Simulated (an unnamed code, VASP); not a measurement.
## Cross-check of CaCd3F8 (random fluorite-type alloy of CaF2 and CdF2) between VASP and the unnamed code

Wanted: the spread between two codes on one cell, functional and k mesh. Of the first pair: The structure shown is the start of the unnamed-code relaxation below; VASP solves that cell, so the two are compared at the walk's first step.

Method: plane waves, with VASP 6.6.1 beside it; PBE, in the unnamed code.

## (1) The structure

The cell holds 96 atoms: 24 Cd, 64 F and 8 Ca. Cell: a = 10.816 Å, b = 10.816 Å, c = 10.816 Å, α = 90.0°, β = 90.0°, γ = 90.0°. It derives from CaF2 (fluorite-type), repeated 2×2×2. As first built, before any earlier steps moved the atoms or strained the cell (in the runner's words): fluorite-type CaF2, 2 x 2 x 2 conventional cells, 24 of 32 Ca sites given to Cd at random (x = 0.750), lattice by Vegard's rule (a = 5.408 A); every coordinate displaced by a Gaussian of 0.09 A.

## (2) the unnamed code: relaxation, PBE

The unnamed code runs on its default PAW (the set named soft_2) files.

The two programs are compared at the cell with which this relaxation starts, whose forces are those of its first step.

Contents of input.yaml:

```yaml
crystal:
  lattice:
    - [10.8164, 0.0, 0.0]
    - [0.0, 10.8164, 0.0]
    - [0.0, 0.0, 10.8164]
  atoms:
    - { symbol: Cd, position: [0.99781, 0.99575, 0.99431] }
    - { symbol: F, position: [0.12146, 0.12203, 0.12146] }
    - { symbol: F, position: [0.36886, 0.37628, 0.37203] }
    - { symbol: Cd, position: [0.991, 0.24028, 0.2387] }
    - { symbol: F, position: [0.14029, 0.37776, 0.38032] }
    - { symbol: F, position: [0.36467, 0.1243, 0.14684] }
    - { symbol: Ca, position: [0.25046, 0.00272, 0.24391] }
    - { symbol: F, position: [0.39051, 0.12813, 0.36239] }
    - { symbol: F, position: [0.12029, 0.38626, 0.12994] }
    - { symbol: Ca, position: [0.25603, 0.24724, 0.98734] }
    - { symbol: F, position: [0.36763, 0.3602, 0.12773] }
    - { symbol: F, position: [0.11476, 0.11483, 0.37955] }
    - { symbol: Cd, position: [0.00581, 0.01062, 0.50084] }
    - { symbol: F, position: [0.1319, 0.12792, 0.6275] }
    - { symbol: F, position: [0.36176, 0.36514, 0.88163] }
    - { symbol: Cd, position: [0.00693, 0.24076, 0.76368] }
    - { symbol: F, position: [0.11569, 0.36644, 0.87479] }
    - { symbol: F, position: [0.37134, 0.11469, 0.62486] }
    - { symbol: Ca, position: [0.24949, 0.01211, 0.75579] }
    - { symbol: F, position: [0.37979, 0.11983, 0.87975] }
    - { symbol: F, position: [0.13233, 0.37534, 0.62427] }
    - { symbol: Cd, position: [0.24364, 0.25468, 0.50406] }
    - { symbol: F, position: [0.36786, 0.37836, 0.62572] }
    - { symbol: F, position: [0.12787, 0.11566, 0.8875] }
    - { symbol: Cd, position: [0.99983, 0.50108, 0.99977] }
    - { symbol: F, position: [0.13432, 0.62657, 0.12432] }
    - { symbol: F, position: [0.36595, 0.87569, 0.38028] }
    - { symbol: Ca, position: [0.00977, 0.74145, 0.26116] }
    - { symbol: F, position: [0.12275, 0.87317, 0.35758] }
    - { symbol: F, position: [0.36541, 0.61158, 0.12313] }
[... 60 atom lines left out ...]
    - { symbol: Ca, position: [0.7595, 0.50502, 0.75306] }
    - { symbol: F, position: [0.8693, 0.62684, 0.88036] }
    - { symbol: F, position: [0.62566, 0.88564, 0.61242] }
    - { symbol: Cd, position: [0.75458, 0.7508, 0.49057] }
    - { symbol: F, position: [0.87035, 0.87527, 0.62238] }
    - { symbol: F, position: [0.62963, 0.61922, 0.87473] }
kpoints:
  mp_grid: { grid: [1, 1, 1] }
hamiltonian:
  xc: pbe
scf:
  occupations: { method: fermi_dirac, width: 0.025 }
output:
  forces: true
relax:
  f_tol: 0.05
  max_steps: 150
  cell: {}
```

Run with:

```
$ dft run input.yaml --threads 4 --pin off --max-ram 8192MiB --backend cpu --events-out ev --progress --plain --runs-dir out
```

Numbers of over 12 decimals in the logs are rounded to 6 here.

What it wrote:

```text
Engine: dft, aarch64-unknown-linux-gnu
Pseudopotentials: kind: paw
Pseudopotential: Cd, paw, valence charge 20, recommended cutoff 420 eV (normal), Cd.paw
Pseudopotential: F, paw, valence charge 7, recommended cutoff 420 eV (normal), F.paw
Pseudopotential: Ca, paw, valence charge 10, recommended cutoff 420 eV (normal), Ca.paw
Functional definition: PBE
  parameter kappa = 0.804
  parameter beta = 0.066725
  exchange = pbe_x(kappa = kappa, mu = beta*pi^2/3)
  correlation = pbe_c(beta = beta)
Crystal: 96 atoms, lattice volume = 1265.459 Å³
Basis set: ecut = 420 eV, 24837 PW (Γ), exchange–correlation on 150×150×150 points (8 copies of the dense FFT grid, shifted against one another)
Bands: 605, of which v1, the nominal top of the filled ones, is band 504 counted from 1 (503 counted from 0)
Symmetry: 1 space group operations
Space group: P1 (ITA 1), of the structure as read, at distance tolerance 1.1e-4 Å
k-points: 1
Non-local potential: Cd, projectors of the file, l = 0: 3, l = 1: 2, l = 2: 2, l = 3: 1
Non-local potential: F, projectors of the file, l = 0: 2, l = 1: 2, l = 2: 1
Non-local potential: Ca, projectors of the file, l = 0: 3, l = 1: 2, l = 2: 2
PAW form: soft (Blöchl's): semilocal exchange-correlation on the pseudo side does not see the compensation charge
PAW one-centre angular grid: Cd, 590 points (default); XC on 64 Gauss nodes
PAW one-centre angular grid: F, 110 points (default); XC on 64 Gauss nodes
PAW one-centre angular grid: Ca, 110 points (default); XC on 64 Gauss nodes
Initial density: superposition of atomic densities (neutral atoms: chi_scale 0, normalization atom), corrected by the library's trained network
Initial wavefunctions: pseudopotential atomic-orbital guess
Functional: x = pbe(κ = 0.804, μ = 0.219515), c = pbe(β = 0.066725)
SCF iter   1: F=—  HF=-264441.154415 eV  |F-HF|=—  |Δ(HF+E_count)|=         —  Δρ=1.45e-3  dr2=2.44e-2  ethr=1.77e-3  ⟨swp⟩=6.0  Hψ=2231  notcnv=0  defer=61
preconditioner: auto → Resta (q_TF=auto, 2.627 Å⁻¹)  ε∞=4.5  [insulator: Δε(μ)=2.822 eV  Ē_g=15.741 eV  σ=0.025 eV  W_gap=1.00  n_scr=388 (ndim 8)  ℏωp=29.5 eV  f_vac=0.136  D(μ)=0.00/eV (n_scr^D=0)  ε∞_Penn≈4.5]
SCF iter   2: F=—  HF=-264441.160037 eV  |F-HF|=—  |Δ(HF+E_count)|=   5.62e-3  Δρ=6.74e-4  dr2=7.03e-3  ethr=2.42e-6  ⟨swp⟩=2.0  Hψ=1096  notcnv=0  defer=96
SCF iter   3: F=—  HF=-264441.161580 eV  |F-HF|=—  |Δ(HF+E_count)|=   1.54e-3  Δρ=3.07e-4  dr2=2.19e-3  ethr=6.98e-7  ⟨swp⟩=2.0  Hψ=706  notcnv=0  defer=96
SCF iter   4: F=—  HF=-264441.161363 eV  |F-HF|=—  |Δ(HF+E_count)|=   2.16e-4  Δρ=9.79e-5  dr2=1.75e-4  ethr=2.17e-7  ⟨swp⟩=2.0  Hψ=899  notcnv=0  defer=96
SCF iter   5: F=—  HF=-264441.161040 eV  |F-HF|=—  |Δ(HF+E_count)|=   3.23e-4  Δρ=6.16e-5  dr2=3.35e-5  ethr=1.73e-8  ⟨swp⟩=2.0  Hψ=903  notcnv=0  defer=96
SCF iter   6: F=—  HF=-264441.157004 eV  |F-HF|=—  |Δ(HF+E_count)|=   4.04e-3  Δρ=2.41e-5  dr2=5.77e-6  ethr=3.32e-9  ⟨swp⟩=2.0  Hψ=920  notcnv=0  defer=96
SCF iter   7: F=—  HF=-264441.157007 eV  |F-HF|=—  |Δ(HF+E_count)|=   2.73e-6  Δρ=8.60e-6  dr2=8.05e-7  ethr=5.72e-10  ⟨swp⟩=2.0  Hψ=920  notcnv=0  defer=96
SCF iter   8: F=—  HF=-264441.157008 eV  |F-HF|=—  |Δ(HF+E_count)|=   9.90e-7  Δρ=4.48e-6  dr2=1.81e-7  ethr=7.99e-11  ⟨swp⟩=2.0  Hψ=990  notcnv=0  defer=96
SCF iter   9: F=-264441.157008 eV  HF=-264441.157008 eV  |F-HF|=7.10e-9  |Δ(HF+E_count)|=   7.03e-8  Δρ=1.91e-6  dr2=3.08e-8  ethr=9.92e-12  ⟨swp⟩=3.0  Hψ=1513  notcnv=0
SCF 1 converged in 9 iterations: F = -264441.157008 eV  dr2 = 3.08e-8
  greatest PAW one-centre occupation: 1.001 electrons in one spin orbital (limit 2), on the Cd atom at site 78 (counted from 0), in its partial waves of l = 1
relax step   1: F+E_penalty+E_count = -264441.15700768 eV  Δ(F+E_penalty+E_count) = +0.000e0 eV  max|allowed force component| = 2.923e0 eV/Å  Δτ_max = 0.0000 Å  P = +7.813 GPa  Ω = 1265.459 Å³  (9 SCF iters, dr2 threshold 1.00e-7 eV, accepted)
Crystal: 96 atoms, lattice volume = 1318.261 Å³
Basis set: ecut = 420 eV, 25703 PW (Γ), exchange–correlation on 150×150×150 points (8 copies of the dense FFT grid, shifted against one another)
Initial density: handed on by an earlier stage of this run
Initial wavefunctions: those handed on with the density
iter 1 solved again at ethr=6.54e-4 eV; its pass at ethr=3.10e-3 eV (dr2=6.59e0 eV) is discarded
SCF iter   1: F=—  HF=-264450.757604 eV  |F-HF|=—  |Δ(HF+E_count)|=         —  Δρ=2.56e-2  dr2=6.67e0  ethr=6.54e-4  ⟨swp⟩=2.0  Hψ=2638  notcnv=0
preconditioner: auto → Resta (q_TF=auto, 2.609 Å⁻¹)  ε∞=4.5  [insulator: Δε(μ)=3.463 eV  Ē_g=15.555 eV  σ=0.025 eV  W_gap=1.00  n_scr=388 (ndim 8)  ℏωp=28.9 eV  f_vac=0.147  D(μ)=0.00/eV (n_scr^D=0)  ε∞_Penn≈4.5]
SCF iter   2: F=—  HF=-264448.659432 eV  |F-HF|=—  |Δ(HF+E_count)|=    2.10e0  Δρ=1.16e-2  dr2=1.35e0  ethr=6.54e-4  ⟨swp⟩=2.0  Hψ=1018  notcnv=0
[...]
atom  93  F      0.00089209    -0.00069760     0.00076842
  atom  94  Cd    -0.00047302     0.00094617     0.00047825
  atom  95  F      0.00083398     0.00040287     0.00026670
  atom  96  F      0.00036992     0.00055853     0.00020291
  max |Σ_I F_I| component: 1.65e-6 eV/Å
--- Stress (GPa, compression-positive) ---
        0.038116       0.000628      -0.000248
        0.000628       0.036805      -0.000602
       -0.000248      -0.000602       0.038778
  P = ⅓ Tr σ = 0.0379 GPa (0.379 kbar)
--- Relaxed structure (5 steps of the walk, 5 accepted, 2 SCFs on fresh bases) ---
  F+E_penalty+E_count = -264450.16750747 eV   max|allowed force component| = 2.132e-3 eV/Å   (the final SCF, on the basis selected at the relaxed cell)
  cell:  # Å, volume = 1323.7838 Å³
    - [10.980194, 0.000939581, -0.000871372]
    - [0.000939581, 10.980030, 6.929706911626781e-5]
    - [-0.000871372, 6.929706911626781e-5, 10.980030]
  atoms:
    - { symbol: Cd, position: [0.998935, 0.998573, 0.999393] }
    - { symbol: F, position: [0.124650, 0.124040, 0.125049] }
    - { symbol: F, position: [0.374646, 0.373956, 0.374647] }
    - { symbol: Cd, position: [0.999446, 0.248865, 0.249645] }
    - { symbol: F, position: [0.124751, 0.373286, 0.374306] }
    - { symbol: F, position: [0.375037, 0.123138, 0.124390] }
    - { symbol: Ca, position: [0.249722, -0.00133516, 0.249712] }
    - { symbol: F, position: [0.374570, 0.124165, 0.374408] }
    - { symbol: F, position: [0.124534, 0.373960, 0.124347] }
    - { symbol: Ca, position: [0.249666, 0.248667, 0.999668] }
    - { symbol: F, position: [0.374620, 0.373153, 0.124768] }
    - { symbol: F, position: [0.124481, 0.123415, 0.374969] }
    - { symbol: Cd, position: [-0.000479311, -0.00117015, 0.499840] }
    - { symbol: F, position: [0.124888, 0.124188, 0.624953] }
    - { symbol: F, position: [0.374720, 0.373970, 0.874741] }
    - { symbol: Cd, position: [-0.000296553, 0.248742, 0.749577] }
    - { symbol: F, position: [0.124888, 0.373290, 0.874202] }
    - { symbol: F, position: [0.374736, 0.123374, 0.624386] }
    - { symbol: Ca, position: [0.249677, -0.00148504, 0.749545] }
    - { symbol: F, position: [0.374568, 0.123771, 0.874382] }
    - { symbol: F, position: [0.124698, 0.374187, 0.624271] }
    - { symbol: Cd, position: [0.249515, 0.248929, 0.499544] }
    - { symbol: F, position: [0.374486, 0.373414, 0.624750] }
    - { symbol: F, position: [0.124443, 0.123123, 0.874901] }
    - { symbol: Cd, position: [0.999734, 0.498581, 0.999528] }
    - { symbol: F, position: [0.125066, 0.623881, 0.124605] }
    - { symbol: F, position: [0.375203, 0.874018, 0.374814] }
    - { symbol: Ca, position: [-0.000268149, 0.748585, 0.249587] }
    - { symbol: F, position: [0.125055, 0.873207, 0.374597] }
    - { symbol: F, position: [0.375080, 0.622996, 0.124613] }
    - { symbol: Cd, position: [0.249534, 0.498325, 0.249563] }
    - { symbol: F, position: [0.374435, 0.623988, 0.374623] }
    - { symbol: F, position: [0.124257, 0.873913, 0.124366] }
    - { symbol: Cd, position: [0.249749, 0.748031, 0.999124] }
    - { symbol: F, position: [0.374371, 0.873038, 0.124537] }
    - { symbol: F, position: [0.124546, 0.623227, 0.374598] }
    - { symbol: Cd, position: [0.000198078, 0.498802, 0.499497] }
[...]
- { symbol: Cd, position: [0.999694, 0.748651, 0.749590] }
[...]
- { symbol: Cd, position: [0.249525, 0.498809, 0.749557] }
[...]
- { symbol: Cd, position: [0.249550, 0.748481, 0.500144] }
[...]
- { symbol: Cd, position: [0.500431, -0.00150284, 0.999431] }
[...]
- { symbol: Cd, position: [0.499898, 0.248662, 0.249401] }
[...]
- { symbol: Cd, position: [0.749697, 0.998948, 0.249430] }
[...]
- { symbol: Cd, position: [0.749694, 0.248410, 0.999811] }
[...]
- { symbol: Cd, position: [0.499920, 0.998763, 0.499844] }
[...]
- { symbol: Cd, position: [0.499611, 0.248387, 0.749879] }
[...]
- { symbol: Cd, position: [0.749697, 0.998470, 0.749801] }
[...]
- { symbol: Ca, position: [0.749776, 0.248598, 0.499499] }
[...]
- { symbol: Cd, position: [0.499701, 0.498537, 0.999608] }
[...]
- { symbol: Ca, position: [0.499829, 0.748615, 0.249572] }
[...]
- { symbol: Cd, position: [0.750019, 0.498553, 0.249058] }
[...]
- { symbol: Cd, position: [0.749696, 0.748784, 0.999394] }
[...]
- { symbol: Ca, position: [0.499535, 0.498772, 0.499541] }
    - { symbol: F, position: [0.624910, 0.624222, 0.624583] }
    - { symbol: F, position: [0.874843, 0.873961, 0.874565] }
    - { symbol: Cd, position: [0.499703, 0.748871, 0.749833] }
    - { symbol: F, position: [0.625130, 0.873309, 0.874466] }
    - { symbol: F, position: [0.875032, 0.623577, 0.624525] }
    - { symbol: Ca, position: [0.749801, 0.498814, 0.749761] }
    - { symbol: F, position: [0.874504, 0.624085, 0.874508] }
    - { symbol: F, position: [0.624542, 0.874090, 0.624705] }
    - { symbol: Cd, position: [0.750048, 0.749271, 0.499736] }
    - { symbol: F, position: [0.874439, 0.873560, 0.624856] }
    - { symbol: F, position: [0.624374, 0.623355, 0.874596] }
```

Wall time 2.8 min (4 threads of Arm Neoverse V1, shared host); peak memory 2.2 GiB.

In the SCF lines HF is the Harris–Foulkes energy and dr2 the Hartree energy of the density residual, in eV; the loop may stop once dr2 is under the threshold and the program's other checks hold. Hψ counts applications of the Hamiltonian.

## (3) VASP: single point, PBE, start cell, pair 1

The same cell, functional, mesh and smearing now go to VASP, with its own data sets.

Lines of VASP's logs that name or quote its potential files are left out.

Contents of INCAR:

```
SYSTEM = CaCd3F8
PREC = Accurate
ENCUT = 520
EDIFF = 1E-06
NELM = 120
ISMEAR = -1
SIGMA = 0.025
LREAL = Auto
ALGO = Normal
GGA = PE
NBANDS = 480
LORBIT = 11
LWAVE = .FALSE.
LCHARG = .FALSE.
ISIF = 2
LASPH = .TRUE.
GGA_COMPAT = .FALSE.
EFERMI = MIDGAP
NCORE = 2
```

Contents of POSCAR:

```
CaCd3F8
1.0
   10.8164000000      0.0000000000      0.0000000000
    0.0000000000     10.8164000000      0.0000000000
    0.0000000000      0.0000000000     10.8164000000
Cd F Ca
24 64 8
Direct
    0.9978088828      0.9957471987      0.9943141896
    0.9910044007      0.2402832735      0.2387023409
    0.0058059983      0.0106227580      0.5008413150
    0.0069339152      0.2407640250      0.7636829259
    0.2436392885      0.2546780814      0.5040586517
    0.9998335860      0.5010816908      0.9997688695
    0.2446562627      0.5050386450      0.2459136127
    0.2577474945      0.7570078769      0.9998520765
    0.0028475278      0.4924928812      0.4912077956
    0.9978643541      0.7431770275      0.7596057838
    0.2497688695      0.5007488628      0.7419196775
    0.2537905403      0.7557597722      0.4945823010
    0.4966902112      0.0066195777      0.9986779335
    0.4996394364      0.2405421397      0.2528105469
    0.7438519286      0.9980677490      0.2420676011
    0.7497133982      0.2364742428      0.9984468030
    0.4961539884      0.9980954846      0.5035224289
    0.5077844754      0.2394974298      0.7340704856
    0.7470045486      0.9972911505      0.7483266151
    0.5032543175      0.5006009393      0.9920121297
    0.7404034614      0.4997873599      0.2461909693
    0.7483728412      0.7409859103      0.9951000333
    0.4910876077      0.7666691321      0.7560833549
    0.7545763840      0.7508043342      0.4905698754
    0.1214637033      0.1220276617      0.1214637033
    0.3688565512      0.3762804630      0.3720276617
    0.1402869716      0.3777596982      0.3803206242
    0.3646684664      0.1243019859      0.1468418328
    0.3905088569      0.1281295070      0.3623941422
    0.1202895603      0.3862560556      0.1299415702
[... 60 atom lines left out ...]
    0.2494915129      0.0121112385      0.7557875079
    0.0097721978      0.7414481713      0.2611589808
    0.7484560482      0.2602899301      0.4844033135
    0.5015809327      0.7496394364      0.2423357124
    0.4964683259      0.4867885803      0.5151621612
    0.7595040864      0.5050201546      0.7530601679
```

Contents of KPOINTS:

```
Automatic mesh
0
Gamma
1 1 1
0 0 0
```

PAW data sets: Cd, F and Ca_sv (PBE family, release 64).

Run with:

```
$ mpirun -np 8 vasp_gam
```

What it wrote:

```text
[banner, memory and clock lines left out]
running    8 mpi-ranks, on    1 nodes
[...]
LDA part: xc-table for (Slater+PW92), standard interpolation
 POSCAR, INCAR and KPOINTS ok, starting setup
[...]
entering main loop
       N       E                     dE             d eps       ncg     rms          rms(c)
DAV:   1     0.121554820953E+05    0.12155E+05   -0.50218E+05   960   0.188E+03
DAV:   2     0.107095807684E+04   -0.11085E+05   -0.10318E+05  1064   0.566E+02
DAV:   3    -0.383609980722E+03   -0.14546E+04   -0.14272E+04  1032   0.215E+02
DAV:   4    -0.446737993465E+03   -0.63128E+02   -0.62717E+02  1104   0.442E+01
[...]
DAV:  20    -0.390363695810E+03    0.96552E-05   -0.30387E-05  1136   0.188E-02    0.135E-02
DAV:  21    -0.390363696520E+03   -0.71032E-06   -0.12583E-05  1072   0.905E-03    0.560E-03
DAV:  22    -0.390363696793E+03   -0.27317E-06   -0.34840E-06   776   0.481E-03
   1 F= -.39036370E+03 E0= -.39036370E+03  d E =0.000000E+00
```

Hardware: 8 MPI ranks of Intel Xeon 6975P-C (Granite Rapids), shared host.

From OUTCAR (step 3):

```text
  FREE ENERGIE OF THE ION-ELECTRON SYSTEM (eV)
  ---------------------------------------------------
  free  energy   TOTEN  =      -390.3636967932 eV

  energy  without entropy=     -390.3636967932  energy(sigma->0) =     -390.36369679

[... 1 further part left out ...]
```

The run ends at a pressure of 8.58 GPa, with forces up to 4.6 eV/Å.

## (4) Side by side

Known differences besides the potentials themselves: the data sets hold 1008 valence electrons in the unnamed code (on its default PAW (the set named soft_2) files) and 816 in VASP; the cutoff is 420 eV in the unnamed code and 520 eV in VASP (PREC = Accurate, projectors in real space). Total energies have different zeros and are not compared.

Forces on 7 of the 96 atoms, those with the largest forces and the largest differences (eV/Å; atoms numbered as in POSCAR):

```
atom         unnamed x, y, z            VASP x, y, z
 Cd8  -2.054, -1.363, -0.145  -2.204, -1.472, -0.165
Cd14    0.026, 2.171, -0.962    0.076, 2.347, -1.067
 F29   -1.900, -1.004, 2.007   -2.005, -1.083, 2.099
 F48    2.062, -2.738, 2.122    2.154, -2.839, 2.218
 F73   -1.636, 1.566, -1.991   -1.736, 1.669, -2.093
 F74    1.537, 1.585, -1.083    1.625, 1.669, -1.151
Ca92   -2.923, 1.935, -2.661   -3.053, 2.021, -2.818
```

The forces differ by 52 meV/Å r.m.s., which is 5.8 % of the r.m.s. force of 0.902 eV/Å (both taken over all components).

## (5) the unnamed code: relaxation, PBE

This run makes the geometry at which the two programs are then compared. The cell compared in this pair holds 1323.78 Å³, against 1265.46 Å³ for the pair before.

The structure compared here is the end of the unnamed-code relaxation.

This is the run of step 2 again, met here at its other cell.

(Part 1 of 2 ends here.)

[Lines on the potential files, build, host, timing and source positions are cut from VASP's logs without a mark.]

[Logs are printed without paths, hosts, clocks, repeated set-up lines and the standing remarks that a program may print on its own settings, such as how far it seeks lower states.]

[Hosts, paths, dates, database ids (printed as entryN), source tags and the programs' standing remarks are cut or masked in the printed files.]

[VASP runs that did not converge can be left out without a line of their own.]
